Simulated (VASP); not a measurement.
# Tl2Pt (P1) in VASP: a series of runs

The runs below take Tl2Pt through single point, with PBE.

All numbers are computed with VASP 6.6.1; they aren't measurements. Logs are shortened: lines on timing, memory, paths and dates and some standing lists are left out, and cuts for length are marked.

## 1. The structure

The typed cell holds 12 atoms: a = 6.492 Å, b = 6.639 Å, c = 6.671 Å, α = 88.01°, β = 88.43°, γ = 88.95°.

The cell was built by a generator and needn't be a form met in nature.

## 2. Single point, PBE

File INCAR:

```
SYSTEM = Tl2Pt
  PREC = Accurate
  ENCUT = 520
  EDIFF = 1E-7
  ISMEAR = 1
  SIGMA = 0.15
  LREAL = .FALSE.
  LASPH = .TRUE.
  NELM = 100
  ALGO = Normal
  ISIF = 2
  LWAVE = .FALSE.
  LCHARG = .FALSE.
  GGA = PE
  NBANDS = 84
```

File KPOINTS:

```
regular mesh
0
G
  3 2 2
  0 0 0
```

File POSCAR:

```
Tl2Pt
1.0
    6.4909130000      0.0591200000      0.0895040000
    0.0591200000      6.6374330000      0.1149030000
    0.0895040000      0.1149030000      6.6696210000
Pt Tl
4 8
Direct
    0.9954631587     -0.0048040178      0.9920590782
    0.5007707987      0.9886429629      0.5198733134
    0.4872701955      0.5018981751      0.0012103780
    0.0136493663      0.4860916969      0.4903960709
    0.3843348025      0.3460535903      0.3618670240
    0.1408659353      0.6301449479      0.8722325287
    0.8908169192      0.1478317779      0.6336595449
    0.6578016660      0.8464660490      0.1492396092
    0.6161973179      0.6265626218      0.6213849258
    0.8967879998      0.3928547479      0.1432845581
    0.1203675318      0.8654861242      0.3519203973
    0.3826070263      0.1166304009      0.8834564899
```

Potentials or basis: VASP PAW PBE potentials, release 64 (Pt, Tl_d).

The run is started by

```bash
$ cat potpaw_PBE.64/Pt/POTCAR potpaw_PBE.64/Tl_d/POTCAR > POTCAR
$ mpirun -np 1 vasp_std > vasp.out
```

OUTCAR:

```text
SYSTEM = Tl2Pt
   PREC = Accurate
   ENCUT = 520
   EDIFF = 1E-7
   ISMEAR = 1
   LREAL = .FALSE.
   LASPH = .TRUE.
   NELM = 100
   ISIF = 2
   GGA = PE

 ion  position               nearest neighbor table
   1  0.995  0.995  0.992-   8 2.60  11 2.66   7 2.66   6 2.72  12 2.72  10 2.91
   2  0.501  0.989  0.520-   9 2.58   5 2.67  12 2.69   8 2.83  11 2.88   7 2.89
   3  0.487  0.502  0.001-   6 2.55   5 2.66   9 2.75   8 2.78  12 2.80  10 2.92
   4  0.014  0.486  0.490-   7 2.54  10 2.56   5 2.69  11 2.75   9 2.85   6 2.90
   5  0.384  0.346  0.362-   3 2.66   2 2.67   4 2.69   9 3.03  10 3.53  12 3.58  10 3.61  11 3.65
                            12 3.75  11 3.82   7 3.87   7 3.98   8 3.99   8 4.02   6 4.06
   6  0.141  0.630  0.872-   3 2.55   1 2.72  10 2.83   4 2.90   9 3.47  11 3.61  12 3.62  12 3.73
                            11 3.76   9 3.84   8 3.87   7 4.01   5 4.06   7 4.07
   7  0.891  0.148  0.634-   4 2.54   1 2.66   2 2.89  11 3.04  10 3.60   9 3.62  12 3.64  12 3.66
                            10 3.82   5 3.87   9 3.93   5 3.98   6 4.01   6 4.07
   8  0.658  0.846  0.149-   1 2.60   3 2.78   2 2.83  12 3.06  11 3.33  10 3.36   9 3.43  11 3.71
                             6 3.87   9 3.88  10 3.97   5 3.99   5 4.02
   9  0.616  0.627  0.621-   2 2.58   3 2.75   4 2.85   5 3.03   8 3.43   6 3.47   7 3.62   6 3.84
                             8 3.88   7 3.93  10 3.98  12 4.00  11 4.01  11 4.02  12 4.06
  10  0.897  0.393  0.143-   4 2.56   6 2.83   1 2.91   3 2.92   8 3.36   5 3.53   7 3.60   5 3.61
                            11 3.80   7 3.82   8 3.97   9 3.98  11 3.99  12 4.00
  11  0.120  0.865  0.352-   1 2.66   4 2.75   2 2.88   7 3.04   8 3.33   6 3.61   5 3.65   8 3.71
                             6 3.76  10 3.80   5 3.82  12 3.86  10 3.99   9 4.01   9 4.02
  12  0.383  0.117  0.883-   2 2.69   1 2.72   3 2.80   8 3.06   5 3.58   6 3.62   7 3.64   7 3.66
                             6 3.73   5 3.75  11 3.86   9 4.00  10 4.00   9 4.06

  LATTYP: Found a triclinic cell.
 ALAT       =     6.6712111306
 B/A-ratio  =     1.3861184255
 C/A-ratio  =     1.7080924771
 COS(alpha) =     0.0003280014
 COS(beta)  =     0.5900472395
 COS(gamma) =     0.6965674661

  Lattice vectors:

 A1 = (  -0.0895040000,  -0.1149030000,  -6.6696210000)
 A2 = (  -0.0303840000,   6.5225300000,  -6.5547180000)
 A3 = (   6.3422890000,  -6.6932160000,  -6.6950200000)

Analysis of symmetry for initial positions (statically):
=====================================================================
 Subroutine PRICEL returns:
 Original cell was already a primitive cell.

 Routine SETGRP: Setting up the symmetry group for a
 triclinic supercell.

 Subroutine GETGRP returns: Found  1 space group operations
 (whereof  1 operations were pure point group operations)
 out of a pool of  2 trial point group operations.

The static configuration has the point symmetry C_1 .

Analysis of symmetry for dynamics (positions and initial velocities):
=====================================================================
 Subroutine PRICEL returns:
 Original cell was already a primitive cell.

 Routine SETGRP: Setting up the symmetry group for a
 triclinic supercell.

 Subroutine GETGRP returns: Found  1 space group operations
 (whereof  1 operations were pure point group operations)
 out of a pool of  2 trial point group operations.

The dynamic configuration has the point symmetry C_1 .

 Subroutine INISYM returns: Found  1 space group operations
 (whereof  1 operations are pure point group operations),
 and found     1 'primitive' translations

----------------------------------------------------------------------------------------

                                     Primitive cell

  volume of cell :     287.1863

  direct lattice vectors                    reciprocal lattice vectors
     6.490913000  0.059120000  0.089504000     0.154101909 -0.001337194 -0.002044957
     0.059120000  6.637433000  0.114903000    -0.001337194  0.150717204 -0.002578584
     0.089504000  0.114903000  6.669621000    -0.002044957 -0.002578584  0.150005423

  length of vectors
     6.491799266  6.638690737  6.671211131     0.154121278  0.150745191  0.150041520

  position of ions in fractional coordinates (direct lattice)
     0.995463159  0.995195982  0.992059078
     0.500770799  0.988642963  0.519873313
     0.487270196  0.501898175  0.001210378
[... 36 lines left out ...]
     0.051367303 -0.000445731 -0.000681652     0.333333333 -0.000000000  0.000000000
    -0.000668597  0.075358602 -0.001289292    -0.000000000  0.500000000 -0.000000000
    -0.001022479 -0.001289292  0.075002711    -0.000000000 -0.000000000  0.500000000

  Length of vectors
     0.051373759  0.075372596  0.075020760

  Shift w.r.t. Gamma in fractional coordinates (k-lattice)
     0.000000000  0.000000000  0.000000000

 Subroutine IBZKPT returns following result:
 ===========================================

 Found      8 irreducible k-points:

 Following reciprocal coordinates:
            Coordinates               Weight
  0.000000  0.000000  0.000000      1.000000
  0.333333  0.000000 -0.000000      2.000000
 -0.000000  0.500000  0.000000      1.000000
  0.333333  0.500000 -0.000000      2.000000
  0.000000 -0.000000  0.500000      1.000000
  0.333333  0.000000  0.500000      2.000000
  0.000000  0.500000  0.500000      1.000000
  0.333333  0.500000  0.500000      2.000000
   k-points           NKPTS =      8   k-points in BZ     NKDIM =      8   number of bands    NBANDS=     84
   number of dos      NEDOS =    301   number of ions     NIONS =     12
   total plane-waves  NPLWV = 120000
   dimension x,y,z NGX =    48 NGY =   50 NGZ =   50
   dimension x,y,z NGXF=    96 NGYF=  100 NGZF=  100
   ions per type =               4   8
   NGX,Y,Z   is equivalent  to a cutoff of  12.29, 12.52, 12.46 a.u.
   NGXF,Y,Z  is equivalent  to a cutoff of  24.58, 25.04, 24.92 a.u.
 SYSTEM =  Tl2Pt
   PREC   = accura    normal or accurate (medium, high low for compatibility)
   ISTART =      0    job   : 0-new  1-cont  2-samecut
   ICHARG =      2    charge: 1-file 2-atom 10-const
   ISPIN  =      1    spin polarized calculation?
   LNONCOLLINEAR =      F non collinear calculations
   LSORBIT =      F    spin-orbit coupling
   LASPH  =      T    aspherical Exc in radial PAW
   ENCUT  =  520.0 eV  38.22 Ry    6.18 a.u.  12.07 12.34 12.40*2*pi/ulx,y,z
   NELM   =    100;   NELMIN=  2; NELMDL= -5     # of ELM steps
   EDIFF  = 0.1E-06   stopping-criterion for ELM
   LREAL  =      F    real-space projection
   EDIFFG = 0.1E-05   stopping-criterion for IOM
   NSW    =      0    number of steps for IOM
   IBRION =     -1    ionic relax: 0-MD 1-quasi-New 2-CG
   NFREE  =      0    steps in history (QN), initial steepest desc. (CG)
   ISIF   =      2    stress and relaxation
   ISYM   =      2    0-nonsym 1-usesym 2-fastsym
   POTIM  = 0.5000    time-step for ionic-motion
   TEBEG  =    0.0;   TEEND  =   0.0 temperature during run
   PSTRESS=    0.0 pullay stress
   NELECT =     144.0000    total number of electrons
   NUPDOWN=      -1.0000    fix difference up-down
   EMIN   =  10.00;   EMAX   =-10.00  energy-range for DOS
   EFERMI =   0.00;   METHOD = LEGACY
   ISMEAR =     1;   SIGMA  =   0.15  broadening in eV -4-tet -1-fermi 0-gaus
   EFERMI_NEDOS =   21; number of points for ismear=-14 and -15
   IALGO  =     38    algorithm
   IMIX   =      4    mixing-type and parameters
     AMIX     =   0.40;   BMIX     =  1.00
     AMIX_MAG =   1.60;   BMIX_MAG =  1.00
  volume/ion in A,a.u.               =      23.93       161.50
  Fermi-wavevector in a.u.,A,eV,Ry     =   1.300592  2.457763 23.014793  1.691540
  Thomas-Fermi vector in A             =   2.431781
   LORBIT       =      0    0 simple, 1 ext, 2 COOP (PROOUT), +10 PAW based schemes
   GGA     = PE    functional components
   LHFCALC =     F    Hartree Fock is set to
   AEXX    =    0.0000 exact exchange contribution
   IVDW    =     0    specifies the selected vdW correction
   LEPSILON=     F    determine dielectric tensor
   LRPA    =     F    only Hartree local field effects (RPA)
 non-spin polarized calculation
 Methfessel and Paxton  Order N= 1 SIGMA  =   0.15
  energy-cutoff  :      520.00
  volume of cell :      287.19
 maximum number of plane-waves:      7744
   NGX = 25   NGY = 25   NGZ = 25

 number of electron     144.0000002 magnetization

 Free energy of the ion-electron system (eV)
  ---------------------------------------------------
  ext. energy  EPLUGINS =         0.00000000
  ---------------------------------------------------
  free energy    TOTEN  =       -40.94389970 eV

  energy without entropy =      -40.93090445  energy(sigma->0) =      -40.93956795

 E-fermi :   7.5608     XC(G=0): -10.8339

 val. band max:        7.5538197452   @ k =  -0.0000   0.5000   0.0000
 cond. band min:       7.5703910936   @ k =  -0.0000   0.5000   0.0000
 fundamental gap:      0.0165713484
 Fermi energy:         7.5607586410

 k-point     1 :       0.0000    0.0000    0.0000
  band No.  band energies     occupation
      1      -4.7896      2.00000
      2      -4.5406      2.00000
      3      -4.5198      2.00000
      4      -4.4676      2.00000
      5      -4.4280      2.00000
      6      -4.4098      2.00000
[... 685 lines left out ...]
     83      10.5878      0.00000
     84      10.6991      0.00000

------------------------ aborting loop because EDIFF is reached ----------------------------------------

  FORCE on cell =-STRESS in cart. coord.  units (eV):
  Direction    XX          YY          ZZ          XY          YZ          ZX
  --------------------------------------------------------------------------------------
  -------------------------------------------------------------------------------------
  Total       16.2628433     16.7382652     17.8881933     -0.3182013     -5.0027006     -0.6144863
  in kB       90.7284132     93.3807341     99.7960422     -1.7752062    -27.9094545     -3.4281438
  external PRESSURE =      94.6350632 kB  Pullay stress =       0.0000000 kB

 VOLUME and BASIS-vectors are now :
 -----------------------------------------------------------------------------
  energy-cutoff  :      520.00
  volume of cell :      287.19
      direct lattice vectors                 reciprocal lattice vectors
     6.490913000  0.059120000  0.089504000     0.154101909 -0.001337194 -0.002044957
     0.059120000  6.637433000  0.114903000    -0.001337194  0.150717204 -0.002578584
     0.089504000  0.114903000  6.669621000    -0.002044957 -0.002578584  0.150005423

 POSITION                                       TOTAL-FORCE (eV/Angst)
 -----------------------------------------------------------------------------------
      6.60909      6.77839      6.82011         0.375417      0.805513     -0.092017
      3.35544      6.65139      3.62578        -0.044508      0.547889     -0.658873
      3.19261      3.36026      0.10936         1.696517     -0.549476      0.186472
      0.16123      3.28356      3.32783         0.394569      1.902773      1.178570
      2.54753      2.36121      2.48768         0.112288     -0.150437      0.074793
      1.02967      4.29110      5.90247        -0.881947      0.658616     -1.564617
      5.84767      1.10670      4.32299        -0.998486     -1.096480      0.395768
      4.33313      5.67440      1.15151        -1.133978     -0.218827      0.435112
      4.09234      4.26660      4.27155         0.743711     -0.843821      0.622376
      5.85702      2.67703      1.08106        -1.184108     -1.415481     -1.139090
      0.86396      5.79216      2.45740         0.793824     -0.146562      0.602850
      2.56944      0.89826      5.93997         0.126702      0.506292     -0.041344
 -----------------------------------------------------------------------------------
    total drift:                                0.000257      0.001005     -0.001534

  FREE ENERGIE OF THE ION-ELECTRON SYSTEM (eV)
  ---------------------------------------------------
  free  energy   TOTEN  =       -40.9438996979 eV

  energy  without entropy=      -40.9309044462  energy(sigma->0) =      -40.93956795
```

Run time: 2.9 min. Hardware: 1 thread of Intel Xeon Platinum 8488C (Sapphire Rapids), shared host; peak memory 0.4 GiB.

What came out:

```
Free energy            : -40.9439 eV
Pressure               : 9.5 GPa
Largest force          : 2.273 eV/Å
Band gap on the k mesh : none (metal or under the smearing width)
```

Forces on the atoms (eV/Å):
```
Pt   0.375  0.806 -0.092
Pt  -0.045  0.548 -0.659
Pt   1.697 -0.549  0.186
Pt   0.395  1.903  1.179
Tl   0.112 -0.150  0.075
Tl  -0.882  0.659 -1.565
Tl  -0.998 -1.096  0.396
Tl  -1.134 -0.219  0.435
Tl   0.744 -0.844  0.622
Tl  -1.184 -1.415 -1.139
Tl   0.794 -0.147  0.603
Tl   0.127  0.506 -0.041
```

Stress tensor (GPa, compression positive):
```
 9.07 -0.18 -0.34
-0.18  9.34 -2.79
-0.34 -2.79  9.98
```

Caveat: the k mesh is coarse (spacing up to 0.47 Å⁻¹), so the values aren't converged; forces of over 1 eV/Å show positions far from the minimum, so gaps and moduli don't describe the material at rest.

## 3. Single point, PBE

File INCAR:

```
SYSTEM = Tl2Pt
PREC = Accurate
ENCUT = 520
EDIFF = 1E-6
ISMEAR = 1
SIGMA = 0.15
LREAL = .FALSE.
LASPH = .TRUE.
NELM = 100
ALGO = Normal
ISIF = 2
LWAVE = .FALSE.
LCHARG = .FALSE.
GGA = PE
NBANDS = 84
```

KPOINTS is that of step 2.

File POSCAR:

```
Tl2Pt
1.0
    6.4909130000      0.0591200000      0.0895040000
    0.0591200000      6.6374330000      0.1149030000
    0.0895040000      0.1149030000      6.6696210000
Pt Tl
4 8
Direct
    1.0024606965     -0.0007194440      0.9784408176
    0.5010345535      0.9801646920      0.5136973360
    0.4879704518      0.4999423439     -0.0030427790
    0.0179863876      0.4800941680      0.4949807322
    0.3881265953      0.3297494873      0.3674388563
    0.1446935321      0.6412194867      0.8735919638
    0.8819082441      0.1452313771      0.6310805612
    0.6589368294      0.8351259360      0.1597104307
    0.5930819599      0.6379297467      0.6192705328
    0.9032147935      0.4004215892      0.1379204337
    0.1111802543      0.8748459899      0.3416131882
    0.3826527681      0.1186626280      0.8899360780
```

Potentials or basis: VASP PAW PBE potentials, release 64 (Pt, Tl_d).

The run is started by

```bash
$ cat potpaw_PBE.64/Pt/POTCAR potpaw_PBE.64/Tl_d/POTCAR > POTCAR
$ mpirun -np 1 vasp_std > vasp.out
```

Wall time 2.8 min (1 thread of Intel Xeon Platinum 8488C (Sapphire Rapids), shared host); peak memory 0.41 GiB.

It converged, with:

- Free energy: -40.3307 eV
- Pressure: 10.5 GPa
- Largest force: 3.558 eV/Å
- Band gap on the k mesh: none (metal or under the smearing width)

Forces in eV/Å, atoms in the order of the input:
```
Pt  -0.729  0.708  0.566
Pt  -0.583  2.154 -0.487
Pt   1.627 -0.735  0.683
Pt   0.314  2.222  0.773
Tl  -0.078  0.766 -0.484
Tl  -0.843  0.290 -1.814
Tl  -1.082 -0.853  0.131
Tl  -0.558  0.102 -0.335
Tl   1.587 -2.977  1.130
Tl  -1.104 -1.469 -0.726
Tl   0.811 -0.582  1.016
Tl   0.638  0.373 -0.453
```

Stress tensor (GPa, compression positive):
```
 8.66 -1.20  0.01
-1.20 12.70 -3.67
 0.01 -3.67 10.07
```

Levels at points of the mesh, in eV from the Fermi level:
```csv
k point,band 69,band 70,band 71,band 72,band 73,band 74,band 75,band 76
"(0.00, 0.00, 0.00)",-1.38,-1.21,-0.88,-0.53,-0.43,-0.20,-0.10,-0.03
"(0.00, 0.50, 0.00)",-1.67,-1.62,-0.54,-0.35,-0.05,0.05,0.79,0.86
"(0.00, 0.00, 0.50)",-1.61,-1.58,-0.53,-0.31,0.12,0.29,0.54,0.70
"(0.00, 0.50, 0.50)",-1.34,-1.12,-1.05,-0.80,0.83,0.88,1.03,1.21
```

Caveat: the k mesh is coarse (spacing up to 0.47 Å⁻¹), so the values aren't converged; forces of over 1 eV/Å show positions far from the minimum, so gaps and moduli don't describe the material at rest.

## 4. Single point, PBE

File INCAR:

```
SYSTEM = Tl2Pt
ALGO = Normal ; EDIFF = 1E-7
ENCUT = 520 ; GGA = PE
ISIF = 2 ; ISMEAR = 1
LASPH = .True. ; LCHARG = .False.
LREAL = .False. ; LWAVE = .False.
NBANDS = 84 ; NELM = 100
PREC = Accurate ; SIGMA = 0.15
```

File KPOINTS:

```
k-points
0
Gamma
  3 2 2
  0 0 0
```

File POSCAR:

```
Tl2Pt
1.0
    6.4909130000      0.0591200000      0.0895040000
    0.0591200000      6.6374330000      0.1149030000
    0.0895040000      0.1149030000      6.6696210000
Pt Tl
4 8
Direct
    1.0039233934      0.0071631931      0.9712873892
    0.4965733943      0.9761178166      0.5062702707
    0.4982810748      0.4980971558     -0.0019396914
    0.0191510855      0.4754653095      0.5099488428
    0.3915098183      0.3235958765      0.3750205849
    0.1474155764      0.6579858561      0.8719855547
    0.8727188803      0.1358477486      0.6308584634
    0.6631448903      0.8218280680      0.1701011751
    0.5823820930      0.6443810765      0.6195778072
    0.9032825560      0.4005002844      0.1271779782
    0.1124694077      0.8813930088      0.3315036697
    0.3900743644      0.1224314066      0.8872574691
```

The run is started by

```bash
$ cat potpaw_PBE.64/Pt/POTCAR potpaw_PBE.64/Tl_d/POTCAR > POTCAR
$ mpirun -np 1 vasp_std > vasp.out
```

It took 3 min on 1 thread of Intel Xeon Platinum 8488C (Sapphire Rapids), shared host; peak memory 0.41 GiB.

Results (log left out):

```yaml
Free_energy: -39.9668 eV
Pressure: 10.8 GPa
Largest_force: 4.997 eV/Å
Band_gap_on_the_k_mesh: none (metal or under the smearing width)
```

Forces in eV/Å, atoms in the order of the input:
```
Pt  -0.846  0.831  1.123
Pt  -0.770  2.811 -0.486
Pt   0.653 -0.604  0.485
Pt   0.122  1.936 -0.212
Tl  -0.456  1.614 -0.902
Tl  -0.126 -0.605 -1.548
Tl  -1.051 -0.330 -0.482
Tl  -0.249  0.363 -0.779
Tl   1.976 -4.267  1.690
Tl  -0.492 -1.198  0.218
Tl   0.744 -0.856  1.231
Tl   0.494  0.306 -0.338
```

Stress tensor (GPa, compression positive):
```
 7.91 -1.87  0.04
-1.87 14.83 -3.79
 0.04 -3.79  9.65
```

Levels at points of the mesh, in eV from the Fermi level:
```
           k point  band 68  band 69  band 70  band 71  band 72  band 73  band 74  band 75  band 76  band 77
(0.00, 0.00, 0.00)    -2.13    -1.41    -1.11    -0.89    -0.52    -0.34    -0.12    -0.06     0.00     1.53
(0.00, 0.50, 0.00)    -2.03    -1.65    -1.60    -0.53    -0.34    -0.11     0.13     0.78     0.84     1.21
(0.00, 0.00, 0.50)    -1.99    -1.57    -1.54    -0.47    -0.24     0.12     0.33     0.53     0.66     1.03
(0.00, 0.50, 0.50)    -2.02    -1.30    -1.11    -1.06    -0.68     0.76     0.85     1.11     1.23     1.53
```

Caveat: the k mesh is coarse (spacing up to 0.47 Å⁻¹), so the values aren't converged; forces of over 1 eV/Å show positions far from the minimum, so gaps and moduli don't describe the material at rest.
